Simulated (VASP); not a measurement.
# SmSc2As3 (P6/mmm) in VASP: notebook

The runs below take SmSc2As3 through single point, relaxation of cell and atoms, with PBE.

Program: VASP 6.6.1. These are calculated values, not measurements. Logs are shortened: lines on timing, memory, paths and dates and some standing lists are left out, and cuts for length are marked.

**1. The cell of the first run**

It takes space group P6/mmm (No. 191, hexagonal). The conventional cell has a = 4.126 Å, b = 4.126 Å, c = 10.299 Å, α = 90.00°, β = 90.00°, γ = 120.00°. Within 3.3 Å of Sm (site symmetry 6/mmm) lie 6 As at 2.38 Å and 2 Sc at 3.22 Å. Sc (site symmetry 6mm) has 1 As at 1.93 Å within 2.6 Å. As (site symmetry -6m2) has 3 As at 2.38 Å and 3 Sm at 2.38 Å within 3.1 Å. Within 2.6 Å of As (site symmetry 6/mmm) lie 2 Sc at 1.93 Å.

The cell was generated, and may not be a known phase.

**2. Single point, PBE**

File INCAR:

```
PREC = Accurate ; ENCUT = 500
EDIFF = 1E-6 ; ISMEAR = 0
SIGMA = 0.1 ; LREAL = False
LASPH = True ; NELM = 200
ALGO = Normal ; ISIF = 2
LWAVE = False ; LCHARG = False
GGA = PE ; NBANDS = 33
GGA_COMPAT = False ; LMAXMIX = 6
```

File KPOINTS:

```
Automatic mesh
0
Gamma
  6 6 2
```

File POSCAR:

```
SmSc2As3
1.0
    4.1256181500      0.0000000000      0.0000000000
   -2.0628090700      3.5728901200      0.0000000000
    0.0000000000      0.0000000000     10.2992139500
Sm Sc As
1 2 3
Direct
    0.0000000000      0.0000000000      0.5000000000
    0.0000000000      0.0000000000      0.8123651000
    0.0000000000      0.0000000000      0.1876349000
    0.3333333300      0.6666666700      0.5000000000
    0.6666666700      0.3333333300      0.5000000000
    0.0000000000      0.0000000000      0.0000000000
```

Potentials or basis: VASP PAW PBE potentials, release 64 (Sm_3, Sc_sv, As), 4f in core.

Command:

```
$ cat potpaw_PBE.64/Sm_3/POTCAR potpaw_PBE.64/Sc_sv/POTCAR potpaw_PBE.64/As/POTCAR > POTCAR
$ mpirun -np 1 vasp_std > vasp.out
```

OUTCAR:

```text
PREC = Accurate
   ENCUT = 500
   EDIFF = 1E-6
   ISMEAR = 0
   LREAL = False
   LASPH = True
   NELM = 200
   ISIF = 2
   GGA = PE

 ion  position               nearest neighbor table
   1  0.000  0.000  0.500-   4 2.38   5 2.38   4 2.38   5 2.38   5 2.38   4 2.38   2 3.22   3 3.22

   2  0.000  0.000  0.812-   6 1.93   1 3.22
   3  0.000  0.000  0.188-   6 1.93   1 3.22
   4  0.333  0.667  0.500-   5 2.38   1 2.38   5 2.38   1 2.38   1 2.38   5 2.38
   5  0.667  0.333  0.500-   4 2.38   1 2.38   4 2.38   1 2.38   1 2.38   4 2.38
   6  0.000  0.000  0.000-   2 1.93   3 1.93

  LATTYP: Found a hexagonal cell.
 ALAT       =     4.1256181500
 C/A-ratio  =     2.4964050418

  Lattice vectors:

 A1 = (   4.1256181500,   0.0000000000,   0.0000000000)
 A2 = (  -2.0628090700,   3.5728901200,   0.0000000000)
 A3 = (   0.0000000000,   0.0000000000,  10.2992139500)

Analysis of symmetry for initial positions (statically):
=====================================================================
 Subroutine PRICEL returns:
 Original cell was already a primitive cell.

 Routine SETGRP: Setting up the symmetry group for a
 hexagonal supercell.

 Subroutine GETGRP returns: Found 24 space group operations
 (whereof 24 operations were pure point group operations)
 out of a pool of 24 trial point group operations.

The static configuration has the point symmetry D_6h.

Analysis of symmetry for dynamics (positions and initial velocities):
=====================================================================
 Subroutine PRICEL returns:
 Original cell was already a primitive cell.

 Routine SETGRP: Setting up the symmetry group for a
 hexagonal supercell.

 Subroutine GETGRP returns: Found 24 space group operations
 (whereof 24 operations were pure point group operations)
 out of a pool of 24 trial point group operations.

The dynamic configuration has the point symmetry D_6h.

 Subroutine INISYM returns: Found 24 space group operations
 (whereof 24 operations are pure point group operations),
 and found     1 'primitive' translations

----------------------------------------------------------------------------------------

                                     Primitive cell

  volume of cell :     151.8143

  direct lattice vectors                    reciprocal lattice vectors
     4.125618150  0.000000000  0.000000000     0.242387919  0.139942730  0.000000000
    -2.062809070  3.572890120  0.000000000     0.000000000  0.279885461  0.000000000
     0.000000000  0.000000000 10.299213950     0.000000000  0.000000000  0.097094788

  length of vectors
     4.125618150  4.125618144 10.299213950     0.279885461  0.279885461  0.097094788

  position of ions in fractional coordinates (direct lattice)
     0.000000000  0.000000000  0.500000000
     0.000000000  0.000000000  0.812365100
     0.000000000  0.000000000  0.187634900
     0.333333330  0.666666670  0.500000000
     0.666666670  0.333333330  0.500000000
     0.000000000  0.000000000  0.000000000

  ion indices of the primitive-cell ions
   primitive index   ion index
                 1           1
                 2           2
                 3           3
                 4           4
                 5           5
                 6           6

----------------------------------------------------------------------------------------

 KPOINTS: Automatic mesh

Automatic generation of k-mesh.
 Grid dimensions read from file:
 generate k-points for:    6    6    2

 Generating k-lattice:

  Cartesian coordinates                     Fractional coordinates (reciprocal lattice)
     0.040397987  0.023323788  0.000000000     0.166666667 -0.000000000  0.000000000
     0.000000000  0.046647577  0.000000000     0.000000000  0.166666667  0.000000000
     0.000000000  0.000000000  0.048547394     0.000000000  0.000000000  0.500000000

  Length of vectors
     0.046647577  0.046647577  0.048547394

  Shift w.r.t. Gamma in fractional coordinates (k-lattice)
     0.000000000  0.000000000  0.000000000

 Subroutine IBZKPT returns following result:
 ===========================================

 Found     14 irreducible k-points:

 Following reciprocal coordinates:
            Coordinates               Weight
  0.000000  0.000000  0.000000      1.000000
  0.166667  0.000000  0.000000      6.000000
  0.333333  0.000000  0.000000      6.000000
  0.500000  0.000000  0.000000      3.000000
  0.166667  0.166667  0.000000      6.000000
  0.333333  0.166667  0.000000     12.000000
  0.333333  0.333333  0.000000      2.000000
  0.000000  0.000000  0.500000      1.000000
  0.166667  0.000000  0.500000      6.000000
  0.333333  0.000000  0.500000      6.000000
  0.500000  0.000000  0.500000      3.000000
  0.166667  0.166667  0.500000      6.000000
  0.333333  0.166667  0.500000     12.000000
  0.333333  0.333333  0.500000      2.000000
   k-points           NKPTS =     14   k-points in BZ     NKDIM =     14   number of bands    NBANDS=     33
   number of dos      NEDOS =    301   number of ions     NIONS =      6
   total plane-waves  NPLWV =  72000
   dimension x,y,z NGX =    30 NGY =   30 NGZ =   80
   dimension x,y,z NGXF=    60 NGYF=   60 NGZF=  160
   ions per type =               1   2   3
   NGX,Y,Z   is equivalent  to a cutoff of  12.09, 12.09, 12.91 a.u.
   NGXF,Y,Z  is equivalent  to a cutoff of  24.18, 24.18, 25.83 a.u.
 SYSTEM =  unknown system
   PREC   = accura    normal or accurate (medium, high low for compatibility)
   ISTART =      0    job   : 0-new  1-cont  2-samecut
   ICHARG =      2    charge: 1-file 2-atom 10-const
   ISPIN  =      1    spin polarized calculation?
   LNONCOLLINEAR =      F non collinear calculations
   LSORBIT =      F    spin-orbit coupling
   LASPH  =      T    aspherical Exc in radial PAW
   ENCUT  =  500.0 eV  36.75 Ry    6.06 a.u.   7.52  7.52 18.78*2*pi/ulx,y,z
   NELM   =    200;   NELMIN=  2; NELMDL= -5     # of ELM steps
   EDIFF  = 0.1E-05   stopping-criterion for ELM
   LREAL  =      F    real-space projection
   EDIFFG = 0.1E-04   stopping-criterion for IOM
   NSW    =      0    number of steps for IOM
   IBRION =     -1    ionic relax: 0-MD 1-quasi-New 2-CG
   NFREE  =      0    steps in history (QN), initial steepest desc. (CG)
   ISIF   =      2    stress and relaxation
   ISYM   =      2    0-nonsym 1-usesym 2-fastsym
   POTIM  = 0.5000    time-step for ionic-motion
   TEBEG  =    0.0;   TEEND  =   0.0 temperature during run
   PSTRESS=    0.0 pullay stress
   NELECT =      48.0000    total number of electrons
   NUPDOWN=      -1.0000    fix difference up-down
   EMIN   =  10.00;   EMAX   =-10.00  energy-range for DOS
   EFERMI =   0.00;   METHOD = LEGACY
   ISMEAR =     0;   SIGMA  =   0.10  broadening in eV -4-tet -1-fermi 0-gaus
   EFERMI_NEDOS =   21; number of points for ismear=-14 and -15
   IALGO  =     38    algorithm
   IMIX   =      4    mixing-type and parameters
     AMIX     =   0.40;   BMIX     =  1.00
     AMIX_MAG =   1.60;   BMIX_MAG =  1.00
  volume/ion in A,a.u.               =      25.30       170.75
  Fermi-wavevector in a.u.,A,eV,Ry     =   1.115281  2.107576 16.923631  1.243852
  Thomas-Fermi vector in A             =   2.251884
   LORBIT       =      0    0 simple, 1 ext, 2 COOP (PROOUT), +10 PAW based schemes
   GGA     = PE    functional components
   LHFCALC =     F    Hartree Fock is set to
   AEXX    =    0.0000 exact exchange contribution
   IVDW    =     0    specifies the selected vdW correction
   LEPSILON=     F    determine dielectric tensor
   LRPA    =     F    only Hartree local field effects (RPA)
 non-spin polarized calculation
 Gauss-broadening in eV      SIGMA  =   0.10
  energy-cutoff  :      500.00
  volume of cell :      151.81
 maximum number of plane-waves:      3880
   NGX = 15   NGY = 15   NGZ = 37

 number of electron      48.0000003 magnetization

 Free energy of the ion-electron system (eV)
  ---------------------------------------------------
  ext. energy  EPLUGINS =         0.00000000
  ---------------------------------------------------
  free energy    TOTEN  =       -14.68379012 eV

  energy without entropy =      -14.64198558  energy(sigma->0) =      -14.66288785

 E-fermi :   4.0126     XC(G=0):  -9.2374

 val. band max:        4.0111275533   @ k =   0.3333   0.0000   0.0000
 cond. band min:       4.0349287516   @ k =   0.5000   0.0000   0.0000
 fundamental gap:      0.0238011983
 Fermi energy:         4.0125995341

 k-point     1 :       0.0000    0.0000    0.0000
  band No.  band energies     occupation
      1     -45.8282      2.00000
      2     -45.8108      2.00000
      3     -36.3959      2.00000
      4     -24.7763      2.00000
      5     -24.7741      2.00000
      6     -24.5167      2.00000
[... 25 lines left out ...]
     32       6.3031      0.00000
     33       6.3031      0.00000

 k-point     2 :       0.1667    0.0000    0.0000
  band No.  band energies     occupation
      1     -45.8278      2.00000
      2     -45.8105      2.00000
      3     -36.3830      2.00000
      4     -24.7752      2.00000
      5     -24.7734      2.00000
      6     -24.5228      2.00000
[... 25 lines left out ...]
     32       6.1569      0.00000
     33       6.4339      0.00000

 k-point     3 :       0.3333    0.0000    0.0000
  band No.  band energies     occupation
      1     -45.8271      2.00000
      2     -45.8097      2.00000
      3     -36.3570      2.00000
      4     -24.7730      2.00000
      5     -24.7719      2.00000
      6     -24.5350      2.00000
[... 25 lines left out ...]
     32       5.7905      0.00000
     33       5.8298      0.00000

 k-point     4 :       0.5000    0.0000    0.0000
  band No.  band energies     occupation
      1     -45.8267      2.00000
      2     -45.8093      2.00000
      3     -36.3439      2.00000
      4     -24.7719      2.00000
      5     -24.7711      2.00000
      6     -24.5411      2.00000
[... 313 lines left out ...]
     32       5.8285      0.00000
     33       5.9822      0.00000

 k-point    13 :       0.3333    0.1667    0.5000
  band No.  band energies     occupation
      1     -45.8267      2.00000
      2     -45.8093      2.00000
      3     -36.3439      2.00000
      4     -24.7744      2.00000
      5     -24.7686      2.00000
      6     -24.5380      2.00000
[... 25 lines left out ...]
     32       6.2686      0.00000
     33       6.3695      0.00000

 k-point    14 :       0.3333    0.3333    0.5000
  band No.  band energies     occupation
      1     -45.8265      2.00000
      2     -45.8091      2.00000
      3     -36.3373      2.00000
      4     -24.7738      2.00000
      5     -24.7682      2.00000
      6     -24.5339      2.00000
[... 25 lines left out ...]
     32       6.3119      0.00000
     33       6.7594      0.00000

------------------------ aborting loop because EDIFF is reached ----------------------------------------

  FORCE on cell =-STRESS in cart. coord.  units (eV):
  Direction    XX          YY          ZZ          XY          YZ          ZX
  --------------------------------------------------------------------------------------
  -------------------------------------------------------------------------------------
  Total       47.0744101     47.0744100     56.8879843      0.0000001      0.0000000      0.0000000
  in kB      496.8012727    496.8012716    600.3691372      0.0000007      0.0000000      0.0000000
  external PRESSURE =     531.3238938 kB  Pullay stress =       0.0000000 kB

 VOLUME and BASIS-vectors are now :
 -----------------------------------------------------------------------------
  energy-cutoff  :      500.00
  volume of cell :      151.81
      direct lattice vectors                 reciprocal lattice vectors
     4.125618150  0.000000000  0.000000000     0.242387919  0.139942730  0.000000000
    -2.062809070  3.572890120  0.000000000     0.000000000  0.279885461  0.000000000
     0.000000000  0.000000000 10.299213950     0.000000000  0.000000000  0.097094788

 POSITION                                       TOTAL-FORCE (eV/Angst)
 -----------------------------------------------------------------------------------
      0.00000      0.00000      5.14961         0.000000      0.000000      0.000000
      0.00000      0.00000      8.36672         0.000000     -0.000000    -14.040814
      0.00000      0.00000      1.93249         0.000000      0.000000     14.040814
     -0.00000      2.38193      5.14961         0.000000      0.000000     -0.000000
      2.06281      1.19096      5.14961        -0.000000     -0.000000      0.000000
      0.00000      0.00000      0.00000         0.000000      0.000000      0.000000
 -----------------------------------------------------------------------------------
    total drift:                                0.000000      0.000000      0.000000

  FREE ENERGIE OF THE ION-ELECTRON SYSTEM (eV)
  ---------------------------------------------------
  free  energy   TOTEN  =       -14.6837901231 eV

  energy  without entropy=      -14.6419855751  energy(sigma->0) =      -14.66288785
```

Wall time 83 s (1 thread of Intel Xeon 6975P-C (Granite Rapids), shared host); peak memory 0.27 GiB.

Results:

- Free energy: -14.6838 eV
- Pressure: 53.1 GPa
- Largest force: 14.041 eV/Å
- Band gap on the k mesh: zero (bands 24 and 25 overlap by 0.75 eV)

Forces in eV/Å, atoms in the order of the input:
```
Sm    0.000   0.000   0.000
Sc    0.000   0.000 -14.041
Sc    0.000   0.000  14.041
As    0.000   0.000   0.000
As    0.000   0.000   0.000
As    0.000   0.000   0.000
```

Stress tensor (GPa, compression positive):
```
49.68  0.00  0.00
 0.00 49.68  0.00
 0.00  0.00 60.04
```

Caveat: the stress differs along the axes, from 50 to 60 GPa; spin-orbit coupling is left out, which moves the levels of the heavy elements; the 4f electrons are frozen in the core, so they carry no moment and show no levels; forces of over 1 eV/Å act on the atoms, so gaps and moduli don't describe the material at rest. Spin polarisation is off, so any magnetic state and its effect on volume and gap are missing.

**3. Single point, PBE**

This run uses another cell than the first one, of 40.78 Å³/atom.

File INCAR:

```
PREC = Accurate
ENCUT = 500
EDIFF = 1E-6
ISMEAR = 0
SIGMA = 0.1
LREAL = F
LASPH = T
NELM = 200
ALGO = Normal
ISIF = 2
LWAVE = F
LCHARG = F
GGA = PE
NBANDS = 33
GGA_COMPAT = F
LMAXMIX = 6
```

File KPOINTS:

```
regular mesh
0
Gamma
  6 6 2
```

File POSCAR:

```
SmSc2As3
1.0
    5.0477527624     -0.0000000035      0.0000000000
   -2.5238763782      4.3714821261      0.0000000000
    0.0000000000      0.0000000000     11.0879812661
Sm Sc As
1 2 3
Direct
    0.0000000000      0.0000000000      0.5000000000
    0.0000000000      0.0000000000      0.7819036187
    0.0000000000      0.0000000000      0.2180963813
    0.3333333333      0.6666666667      0.5000000000
    0.6666666667      0.3333333333      0.5000000000
    0.0000000000      0.0000000000      0.0000000000
```

Potentials or basis: VASP PAW PBE potentials, release 64 (Sm_3, Sc_sv, As), 4f in core.

Command:

```
$ cat potpaw_PBE.64/Sm_3/POTCAR potpaw_PBE.64/Sc_sv/POTCAR potpaw_PBE.64/As/POTCAR > POTCAR
$ mpirun -np 1 vasp_std > vasp.out
```

OUTCAR:

```text
PREC = Accurate
   ENCUT = 500
   EDIFF = 1E-6
   ISMEAR = 0
   LREAL = F
   LASPH = T
   NELM = 200
   ISIF = 2
   GGA = PE

 ion  position               nearest neighbor table
   1  0.000  0.000  0.500-   4 2.91   5 2.91   5 2.91   4 2.91   5 2.91   4 2.91   2 3.13   3 3.13

   2  0.000  0.000  0.782-   6 2.42   1 3.13
   3  0.000  0.000  0.218-   6 2.42   1 3.13
   4  0.333  0.667  0.500-   5 2.91   1 2.91   5 2.91   1 2.91   1 2.91   5 2.91
   5  0.667  0.333  0.500-   4 2.91   1 2.91   4 2.91   1 2.91   1 2.91   4 2.91
   6  0.000  0.000  0.000-   2 2.42   3 2.42
[... 699 lines left out ...]
  -------------------------------------------------------------------------------------
  Total        0.2211037      0.2211037      0.1705599     -0.0000000      0.0000000      0.0000000
  in kB        1.4478626      1.4478626      1.1168843     -0.0000000      0.0000000      0.0000000
  external PRESSURE =       1.3375365 kB  Pullay stress =       0.0000000 kB

 VOLUME and BASIS-vectors are now :
 -----------------------------------------------------------------------------
  energy-cutoff  :      500.00
  volume of cell :      244.67
      direct lattice vectors                 reciprocal lattice vectors
     5.047752762 -0.000000003  0.000000000     0.198107960  0.114377684  0.000000000
    -2.523876378  4.371482126  0.000000000     0.000000000  0.228755368  0.000000000
     0.000000000  0.000000000 11.087981266     0.000000000  0.000000000  0.090187743

 POSITION                                       TOTAL-FORCE (eV/Angst)
 -----------------------------------------------------------------------------------
      0.00000      0.00000      5.54399        -0.000000      0.000000      0.000000
      0.00000      0.00000      8.66973        -0.000000     -0.000000     -0.037266
      0.00000      0.00000      2.41825        -0.000000      0.000000      0.037266
      0.00000      2.91432      5.54399        -0.000000     -0.000000      0.000000
      2.52388      1.45716      5.54399         0.000000     -0.000000      0.000000
      0.00000      0.00000      0.00000        -0.000000      0.000000      0.000000
 -----------------------------------------------------------------------------------
    total drift:                                0.000000     -0.000000      0.000000

  FREE ENERGIE OF THE ION-ELECTRON SYSTEM (eV)
  ---------------------------------------------------
  free  energy   TOTEN  =       -27.5053207223 eV

  energy  without entropy=      -27.4532652957  energy(sigma->0) =      -27.47929301
```

OSZICAR:

```text
N       E                     dE             d eps       ncg     rms          rms(c)
DAV:   1     0.595371937148E+03    0.59537E+03   -0.19928E+04   948   0.122E+03
DAV:   2     0.230118555005E+02   -0.57236E+03   -0.56016E+03  1124   0.447E+02
DAV:   3    -0.330034158105E+02   -0.56015E+02   -0.52278E+02  1568   0.144E+02
DAV:   4    -0.361054039331E+02   -0.31020E+01   -0.30028E+01  1440   0.273E+01
DAV:   5    -0.361714864640E+02   -0.66083E-01   -0.65793E-01  1408   0.438E+00    0.122E+01
DAV:   6    -0.281231744035E+02    0.80483E+01   -0.34285E+01  1509   0.255E+01    0.695E+00
DAV:   7    -0.280655972869E+02    0.57577E-01   -0.95901E+00  1502   0.181E+01    0.457E+00
DAV:   8    -0.279980623861E+02    0.67535E-01   -0.59279E+00  1479   0.108E+01    0.449E+00
DAV:   9    -0.275145563409E+02    0.48351E+00   -0.11353E+00  1430   0.599E+00    0.100E+00
DAV:  10    -0.275141051462E+02    0.45119E-03   -0.35160E-01  1496   0.248E+00    0.638E-01
DAV:  11    -0.275050707001E+02    0.90344E-02   -0.30596E-02  1439   0.992E-01    0.125E-01
DAV:  12    -0.275052219712E+02   -0.15127E-03   -0.22668E-03  1520   0.254E-01    0.648E-02
DAV:  13    -0.275054400391E+02   -0.21807E-03   -0.35398E-04  1431   0.102E-01    0.611E-02
DAV:  14    -0.275053308368E+02    0.10920E-03   -0.37970E-04  1448   0.912E-02    0.247E-02
DAV:  15    -0.275053223640E+02    0.84728E-05   -0.42480E-05  1423   0.393E-02    0.990E-03
DAV:  16    -0.275053235460E+02   -0.11820E-05   -0.28843E-05  1408   0.274E-02    0.110E-02
DAV:  17    -0.275053207006E+02    0.28454E-05   -0.67506E-06  1176   0.141E-02    0.188E-03
DAV:  18    -0.275053207223E+02   -0.21754E-07   -0.28852E-07   771   0.488E-03
   1 F= -.27505321E+02 E0= -.27479293E+02  d E =-.520554E-01
```

It took 2.6 min on 1 thread of Intel Xeon 6975P-C (Granite Rapids), shared host; peak memory 0.4 GiB.

Results:

* Free energy: -27.5053 eV
* Pressure: 0.1 GPa
* Largest force: 0.037 eV/Å
* Band gap on the k mesh: zero (bands 24 and 25 overlap by 0.28 eV)

Forces in eV/Å, atoms in the order of the input:
```
Sm   0.000  0.000  0.000
Sc   0.000  0.000 -0.037
Sc   0.000  0.000  0.037
As   0.000  0.000  0.000
As   0.000  0.000  0.000
As   0.000  0.000  0.000
```

Caveat: spin-orbit coupling is left out, which moves the levels of the heavy elements; the 4f electrons are frozen in the core, so they carry no moment and show no levels.

[end of part 1 of 2]

The gap in the log of VASP goes by the Fermi energy; the results here count the filled bands.